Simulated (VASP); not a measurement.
# LiLu (Pm-3m) in VASP: notebook

The runs below take LiLu through single point, relaxation of cell and atoms, with PBEsol.

Everything below comes from runs of VASP 6.6.1. Logs are shortened: lines on timing, memory, paths and dates and some standing lists are left out, and cuts for length are marked.

### Step 1. The cell of the first run

It takes space group Pm-3m (No. 221, cubic). The conventional cell has a = 3.579 Å, b = 3.579 Å, c = 3.579 Å, α = 90.00°, β = 90.00°, γ = 90.00°. Within 4.1 Å of Lu (site symmetry m-3m) lie 8 Li at 3.10 Å and 6 Lu at 3.58 Å. Within 4.1 Å of Li (site symmetry m-3m) lie 8 Lu at 3.10 Å and 6 Li at 3.58 Å.

### Step 2. Single point, PBEsol

The input, INCAR:

```
SYSTEM = LiLu
PREC = Accurate
ENCUT = 520
EDIFF = 1E-7
ISMEAR = -1
SIGMA = 0.1
LREAL = .FALSE.
LASPH = .TRUE.
NELM = 100
ALGO = Normal
ISIF = 2
LWAVE = .FALSE.
LCHARG = .FALSE.
GGA = PS
NBANDS = 21
```

The input, KPOINTS:

```
regular mesh
0
G
  6 6 6
  0 0 0
```

The input, POSCAR:

```
LiLu
1.0
    3.5792361162      0.0000000000      0.0000000000
    0.0000000000      3.5792361162      0.0000000000
    0.0000000000      0.0000000000      3.5792361162
Lu Li
1 1
Direct
    0.0000000000      0.0000000000      0.0000000000
    0.5000000000      0.5000000000      0.5000000000
```

Potentials or basis: VASP PAW PBE potentials, release 64 (Lu, Li_sv).

Started as:

```console
cat potpaw_PBE.64/Lu/POTCAR potpaw_PBE.64/Li_sv/POTCAR > POTCAR
mpirun -np 1 vasp_std > vasp.out
```

OUTCAR:

```text
SYSTEM = LiLu
   PREC = Accurate
   ENCUT = 520
   EDIFF = 1E-7
   ISMEAR = -1
   LREAL = .FALSE.
   LASPH = .TRUE.
   NELM = 100
   ISIF = 2
   GGA = PS

 ion  position               nearest neighbor table
   1  0.000  0.000  0.000-   2 3.10   2 3.10   2 3.10   2 3.10   2 3.10   2 3.10   2 3.10   2 3.10

   2  0.500  0.500  0.500-   1 3.10   1 3.10   1 3.10   1 3.10   1 3.10   1 3.10   1 3.10   1 3.10

  LATTYP: Found a simple cubic cell.
 ALAT       =     3.5792361162

  Lattice vectors:

 A1 = (   3.5792361162,   0.0000000000,   0.0000000000)
 A2 = (   0.0000000000,   3.5792361162,   0.0000000000)
 A3 = (   0.0000000000,   0.0000000000,   3.5792361162)

Analysis of symmetry for initial positions (statically):
=====================================================================
 Subroutine PRICEL returns:
 Original cell was already a primitive cell.

 Routine SETGRP: Setting up the symmetry group for a
 simple cubic supercell.

 Subroutine GETGRP returns: Found 48 space group operations
 (whereof 48 operations were pure point group operations)
 out of a pool of 48 trial point group operations.

The static configuration has the point symmetry O_h .

Analysis of symmetry for dynamics (positions and initial velocities):
=====================================================================
 Subroutine PRICEL returns:
 Original cell was already a primitive cell.

 Routine SETGRP: Setting up the symmetry group for a
 simple cubic supercell.

 Subroutine GETGRP returns: Found 48 space group operations
 (whereof 48 operations were pure point group operations)
 out of a pool of 48 trial point group operations.

The dynamic configuration has the point symmetry O_h .

 Subroutine INISYM returns: Found 48 space group operations
 (whereof 48 operations are pure point group operations),
 and found     1 'primitive' translations

----------------------------------------------------------------------------------------

                                     Primitive cell

  volume of cell :      45.8533

  direct lattice vectors                    reciprocal lattice vectors
     3.579236116  0.000000000  0.000000000     0.279389224  0.000000000  0.000000000
     0.000000000  3.579236116  0.000000000     0.000000000  0.279389224  0.000000000
     0.000000000  0.000000000  3.579236116     0.000000000  0.000000000  0.279389224

  length of vectors
     3.579236116  3.579236116  3.579236116     0.279389224  0.279389224  0.279389224

  position of ions in fractional coordinates (direct lattice)
     0.000000000  0.000000000  0.000000000
     0.500000000  0.500000000  0.500000000

  ion indices of the primitive-cell ions
   primitive index   ion index
                 1           1
                 2           2

----------------------------------------------------------------------------------------

 KPOINTS: regular mesh

Automatic generation of k-mesh.
 Grid dimensions read from file:
 generate k-points for:    6    6    6

 Generating k-lattice:

  Cartesian coordinates                     Fractional coordinates (reciprocal lattice)
     0.046564871  0.000000000  0.000000000     0.166666667  0.000000000  0.000000000
     0.000000000  0.046564871  0.000000000     0.000000000  0.166666667  0.000000000
     0.000000000  0.000000000  0.046564871     0.000000000  0.000000000  0.166666667

  Length of vectors
     0.046564871  0.046564871  0.046564871

  Shift w.r.t. Gamma in fractional coordinates (k-lattice)
     0.000000000  0.000000000  0.000000000

 Subroutine IBZKPT returns following result:
 ===========================================

 Found     20 irreducible k-points:

 Following reciprocal coordinates:
            Coordinates               Weight
  0.000000  0.000000  0.000000      1.000000
  0.166667  0.000000  0.000000      6.000000
  0.333333  0.000000  0.000000      6.000000
  0.500000  0.000000  0.000000      3.000000
  0.166667  0.166667  0.000000     12.000000
  0.333333  0.166667  0.000000     24.000000
[... 12 lines left out ...]
  0.500000  0.500000  0.333333      6.000000
  0.500000  0.500000  0.500000      1.000000
   k-points           NKPTS =     20   k-points in BZ     NKDIM =     20   number of bands    NBANDS=     21
   number of dos      NEDOS =    301   number of ions     NIONS =      2
   total plane-waves  NPLWV =  21952
   dimension x,y,z NGX =    28 NGY =   28 NGZ =   28
   dimension x,y,z NGXF=    56 NGYF=   56 NGZF=   56
   ions per type =               1   1
   NGX,Y,Z   is equivalent  to a cutoff of  13.01, 13.01, 13.01 a.u.
   NGXF,Y,Z  is equivalent  to a cutoff of  26.01, 26.01, 26.01 a.u.
 SYSTEM =  LiLu
   PREC   = accura    normal or accurate (medium, high low for compatibility)
   ISTART =      0    job   : 0-new  1-cont  2-samecut
   ICHARG =      2    charge: 1-file 2-atom 10-const
   ISPIN  =      1    spin polarized calculation?
   LNONCOLLINEAR =      F non collinear calculations
   LSORBIT =      F    spin-orbit coupling
   LASPH  =      T    aspherical Exc in radial PAW
   ENCUT  =  520.0 eV  38.22 Ry    6.18 a.u.   6.66  6.66  6.66*2*pi/ulx,y,z
   NELM   =    100;   NELMIN=  2; NELMDL= -5     # of ELM steps
   EDIFF  = 0.1E-06   stopping-criterion for ELM
   LREAL  =      F    real-space projection
   EDIFFG = 0.1E-05   stopping-criterion for IOM
   NSW    =      0    number of steps for IOM
   IBRION =     -1    ionic relax: 0-MD 1-quasi-New 2-CG
   NFREE  =      0    steps in history (QN), initial steepest desc. (CG)
   ISIF   =      2    stress and relaxation
   ISYM   =      2    0-nonsym 1-usesym 2-fastsym
   POTIM  = 0.5000    time-step for ionic-motion
   TEBEG  =    0.0;   TEEND  =   0.0 temperature during run
   PSTRESS=    0.0 pullay stress
   NELECT =      28.0000    total number of electrons
   NUPDOWN=      -1.0000    fix difference up-down
   EMIN   =  10.00;   EMAX   =-10.00  energy-range for DOS
   EFERMI =   0.00;   METHOD = LEGACY
   ISMEAR =    -1;   SIGMA  =   0.10  broadening in eV -4-tet -1-fermi 0-gaus
   EFERMI_NEDOS =   21; number of points for ismear=-14 and -15
   IALGO  =     38    algorithm
   IMIX   =      4    mixing-type and parameters
     AMIX     =   0.40;   BMIX     =  1.00
     AMIX_MAG =   1.60;   BMIX_MAG =  1.00
  volume/ion in A,a.u.               =      22.93       154.72
  Fermi-wavevector in a.u.,A,eV,Ry     =   1.388898  2.624637 26.246168  1.929039
  Thomas-Fermi vector in A             =   2.512981
   LORBIT       =      0    0 simple, 1 ext, 2 COOP (PROOUT), +10 PAW based schemes
   GGA     = PS    functional components
   LHFCALC =     F    Hartree Fock is set to
   AEXX    =    0.0000 exact exchange contribution
   IVDW    =     0    specifies the selected vdW correction
   LEPSILON=     F    determine dielectric tensor
   LRPA    =     F    only Hartree local field effects (RPA)
 non-spin polarized calculation
  energy-cutoff  :      520.00
  volume of cell :       45.85
 maximum number of plane-waves:      1253
 NGX is ok and might be reduce to    28
   NGX = 13   NGY = 13   NGZ = 13

 number of electron      28.0000013 magnetization

 Free energy of the ion-electron system (eV)
  ---------------------------------------------------
  ext. energy  EPLUGINS =         0.00000000
  ---------------------------------------------------
  free energy    TOTEN  =        -6.52485625 eV

  energy without entropy =       -6.45572444  energy(sigma->0) =       -6.49029035

 E-fermi :   1.7299     XC(G=0):  -9.6354

 val. band max:        1.5762466675   @ k =   0.3333   0.3333   0.3333
 cond. band min:       1.7582591904   @ k =   0.1667   0.0000   0.0000
 fundamental gap:      0.1820125229
 Fermi energy:         1.7299376212

 k-point     1 :       0.0000    0.0000    0.0000
  band No.  band energies     occupation
      1     -54.8691      2.00000
      2     -42.9293      2.00000
      3     -25.4214      2.00000
      4     -25.4214      2.00000
      5     -25.4214      2.00000
      6      -3.5344      2.00000
[... 13 lines left out ...]
     20       7.3915      0.00000
     21       7.3915      0.00000

 k-point     2 :       0.1667    0.0000    0.0000
  band No.  band energies     occupation
      1     -54.8676      2.00000
      2     -42.9291      2.00000
      3     -25.4677      2.00000
      4     -25.4174      2.00000
      5     -25.4174      2.00000
      6      -3.5385      2.00000
[... 13 lines left out ...]
     20       8.7032      0.00000
     21       8.7032      0.00000

 k-point     3 :       0.3333    0.0000    0.0000
  band No.  band energies     occupation
      1     -54.8647      2.00000
      2     -42.9285      2.00000
      3     -25.5590      2.00000
      4     -25.4094      2.00000
      5     -25.4094      2.00000
      6      -3.5539      2.00000
[... 13 lines left out ...]
     20      10.5182      0.00000
     21      10.5188      0.00000

 k-point     4 :       0.5000    0.0000    0.0000
  band No.  band energies     occupation
      1     -54.8632      2.00000
      2     -42.9283      2.00000
      3     -25.6039      2.00000
      4     -25.4054      2.00000
      5     -25.4054      2.00000
      6      -3.5615      2.00000
[... 13 lines left out ...]
     20       9.9417      0.00000
     21      12.1490      0.00000

 k-point     5 :       0.1667    0.1667    0.0000
  band No.  band energies     occupation
      1     -54.8661      2.00000
      2     -42.9288      2.00000
      3     -25.4645      2.00000
      4     -25.4625      2.00000
      5     -25.4135      2.00000
      6      -3.5377      2.00000
[... 13 lines left out ...]
     20       8.5828      0.00000
     21       9.6812      0.00000

 k-point     6 :       0.3333    0.1667    0.0000
  band No.  band energies     occupation
      1     -54.8632      2.00000
      2     -42.9282      2.00000
      3     -25.5543      2.00000
      4     -25.4550      2.00000
      5     -25.4056      2.00000
      6      -3.5519      2.00000
[... 13 lines left out ...]
     20       9.3772      0.00000
     21      11.1994      0.00000

 k-point     7 :       0.5000    0.1667    0.0000
  band No.  band energies     occupation
      1     -54.8617      2.00000
      2     -42.9280      2.00000
      3     -25.5990      2.00000
      4     -25.4508      2.00000
      5     -25.4016      2.00000
      6      -3.5594      2.00000
[... 13 lines left out ...]
     20       9.8216      0.00000
     21      10.6493      0.00000
[... 195 lines left out ...]
      1     -54.8559      2.00000
      2     -42.9267      2.00000
      3     -25.5791      2.00000
      4     -25.5791      2.00000
      5     -25.4341      2.00000
      6      -3.5516      2.00000
[... 13 lines left out ...]
     20       8.1382      0.00000
     21       9.5297      0.00000

 k-point    17 :       0.3333    0.3333    0.3333
  band No.  band energies     occupation
      1     -54.8559      2.00000
      2     -42.9267      2.00000
      3     -25.5328      2.00000
      4     -25.5293      2.00000
      5     -25.5293      2.00000
      6      -3.5391      2.00000
[... 13 lines left out ...]
     20       9.3488      0.00000
     21       9.4446      0.00000

 k-point    18 :       0.5000    0.3333    0.3333
  band No.  band energies     occupation
      1     -54.8545      2.00000
      2     -42.9264      2.00000
      3     -25.5738      2.00000
      4     -25.5269      2.00000
      5     -25.5243      2.00000
      6      -3.5453      2.00000
[... 13 lines left out ...]
     20       8.9880      0.00000
     21      10.0919      0.00000

 k-point    19 :       0.5000    0.5000    0.3333
  band No.  band energies     occupation
      1     -54.8530      2.00000
      2     -42.9262      2.00000
      3     -25.5687      2.00000
      4     -25.5687      2.00000
      5     -25.5207      2.00000
      6      -3.5431      2.00000
[... 13 lines left out ...]
     20       8.2392      0.00000
     21       8.4738      0.00000

 k-point    20 :       0.5000    0.5000    0.5000
  band No.  band energies     occupation
      1     -54.8516      2.00000
      2     -42.9257      2.00000
      3     -25.5634      2.00000
      4     -25.5634      2.00000
      5     -25.5634      2.00000
      6      -3.5402      2.00000
[... 13 lines left out ...]
     20       7.8550      0.00000
     21       8.0577      0.00000

------------------------ aborting loop because EDIFF is reached ----------------------------------------

  FORCE on cell =-STRESS in cart. coord.  units (eV):
  Direction    XX          YY          ZZ          XY          YZ          ZX
  --------------------------------------------------------------------------------------
  -------------------------------------------------------------------------------------
  Total       -0.0078924     -0.0078924     -0.0078924     -0.0000000     -0.0000000      0.0000000
  in kB       -0.2757712     -0.2757712     -0.2757712     -0.0000000     -0.0000000      0.0000000
  external PRESSURE =      -0.2757712 kB  Pullay stress =       0.0000000 kB

 VOLUME and BASIS-vectors are now :
 -----------------------------------------------------------------------------
  energy-cutoff  :      520.00
  volume of cell :       45.85
      direct lattice vectors                 reciprocal lattice vectors
     3.579236116  0.000000000  0.000000000     0.279389224  0.000000000  0.000000000
     0.000000000  3.579236116  0.000000000     0.000000000  0.279389224  0.000000000
     0.000000000  0.000000000  3.579236116     0.000000000  0.000000000  0.279389224

 POSITION                                       TOTAL-FORCE (eV/Angst)
 -----------------------------------------------------------------------------------
      0.00000      0.00000      0.00000         0.000000      0.000000      0.000000
      1.78962      1.78962      1.78962         0.000000      0.000000      0.000000
 -----------------------------------------------------------------------------------
    total drift:                                0.000000      0.000000     -0.000000

  FREE ENERGIE OF THE ION-ELECTRON SYSTEM (eV)
  ---------------------------------------------------
  free  energy   TOTEN  =        -6.5248562487 eV

  energy  without entropy=       -6.4557244413  energy(sigma->0) =       -6.49029035
```

Wall time 17 s (1 thread of AMD EPYC 7R13 (Zen 3), shared host); peak memory 0.14 GiB.

What came out:

```yaml
Free_energy: -6.5249 eV
Band_gap_on_the_k_mesh: zero (bands 14 and 15 overlap by 1.19 eV)
```

Levels at points of the mesh, in eV from the Fermi level:
| k point | band 11 | band 12 | band 13 | band 14 | band 15 | band 16 | band 17 | band 18 |
| --- | --- | --- | --- | --- | --- | --- | --- | --- |
| (0.00, 0.00, 0.00) | -5.26 | -5.25 | -5.24 | 0.05 | 0.05 | 4.61 | 4.61 | 4.61 |
| (0.50, 0.00, 0.00) | -5.23 | -5.23 | -3.35 | -1.00 | 0.75 | 2.17 | 2.17 | 4.86 |
| (0.50, 0.50, 0.00) | -5.23 | -5.23 | -1.14 | -0.50 | 0.50 | 0.50 | 3.00 | 3.00 |
| (0.50, 0.50, 0.50) | -5.24 | -5.24 | -0.89 | -0.89 | -0.89 | 4.47 | 4.47 | 4.47 |

Caveat: the cutoff is under 1.25 times the usual one of these potentials, so pressure, stress and relaxed cells hold a basis-set (Pulay) error; the PAW data sets were made with another functional, which shifts forces and pressure a little; spin-orbit coupling is left out, which moves the levels of the heavy elements.

### Step 3. Relaxation of cell and atoms, PBEsol

This run uses another cell than the first one, of 25.33 Å³/atom.

The input, INCAR:

```
SYSTEM = LiLu
ALGO = Normal ; EDIFF = 1E-7
EDIFFG = -0.02 ; ENCUT = 600
GGA = PS ; IBRION = 2
ISIF = 3 ; ISMEAR = -1
LASPH = .True. ; LCHARG = .False.
LREAL = .False. ; LWAVE = .False.
NELM = 60 ; NSW = 80
PREC = Accurate ; SIGMA = 0.1
```

The input, KPOINTS:

```
k-points
0
Gamma
  6 6 6
  0 0 0
```

The input, POSCAR:

```
LiLu
1.0
    3.7000000000      0.0000000000      0.0000000000
    0.0000000000      3.7000000000      0.0000000000
    0.0000000000      0.0000000000      3.7000000000
Lu Li
1 1
Direct
    0.0000000000      0.0000000000      0.0000000000
    0.5000000000      0.5000000000      0.5000000000
```

Potentials or basis: VASP PAW PBE potentials, release 64 (Lu, Li_sv).

Started as:

```console
cat potpaw_PBE.64/Lu/POTCAR potpaw_PBE.64/Li_sv/POTCAR > POTCAR
mpirun -np 1 vasp_std > vasp.out
```

Wall time 52 s (1 thread of AMD EPYC 7R13 (Zen 3), shared host); peak memory 0.17 GiB.

The run converged. Its results:

* Free energy: -6.5296 eV
* Relaxed volume: 22.95 Å³/atom
* Relaxed cell: a = 3.581 Å, b = 3.581 Å, c = 3.581 Å, α = 90.00°, β = 90.00°, γ = 90.00°
* Space group after relaxing (to 0.1 Å): Pm-3m (No. 221)
* Energy gained by relaxing: 23.5 meV/atom
* Ionic steps: 3
* Pressure after relaxing: -0.1 GPa
* Band gap on the k mesh: zero (bands 14 and 15 overlap by 1.19 eV)

The path:
```tsv
step	energy change (eV)	largest force (eV/Å)	pressure (GPa)	volume (Å³)
1	0.0000	0.0000	-2.84	50.65
2	-0.0411	0.0000	-1.14	47.43
3	-0.0469	0.0000	-0.08	45.90
```

Final structure:
```yaml
crystal:
  lattice:
    - [3.58056, 0.00000, 0.00000]
    - [0.00000, 3.58056, 0.00000]
    - [0.00000, 0.00000, 3.58056]
  atoms:
    - { symbol: Lu, position: [0.00000, 0.00000, 0.00000] }
    - { symbol: Li, position: [0.50000, 0.50000, 0.50000] }
```

Levels at points of the mesh, in eV from the Fermi level:
```csv
k point,band 11,band 12,band 13,band 14,band 15,band 16,band 17,band 18
"(0.00, 0.00, 0.00)",-5.26,-5.25,-5.24,0.05,0.05,4.60,4.60,4.60
"(0.50, 0.00, 0.00)",-5.23,-5.23,-3.35,-1.00,0.75,2.17,2.17,4.85
"(0.50, 0.50, 0.00)",-5.24,-5.23,-1.14,-0.50,0.50,0.50,3.00,3.00
"(0.50, 0.50, 0.50)",-5.24,-5.24,-0.89,-0.89,-0.89,4.47,4.47,4.47
```

Caveat: the cutoff is under 1.25 times the usual one of these potentials, so pressure, stress and relaxed cells hold a basis-set (Pulay) error; the PAW data sets were made with another functional, which shifts forces and pressure a little; spin-orbit coupling is left out, which moves the levels of the heavy elements.
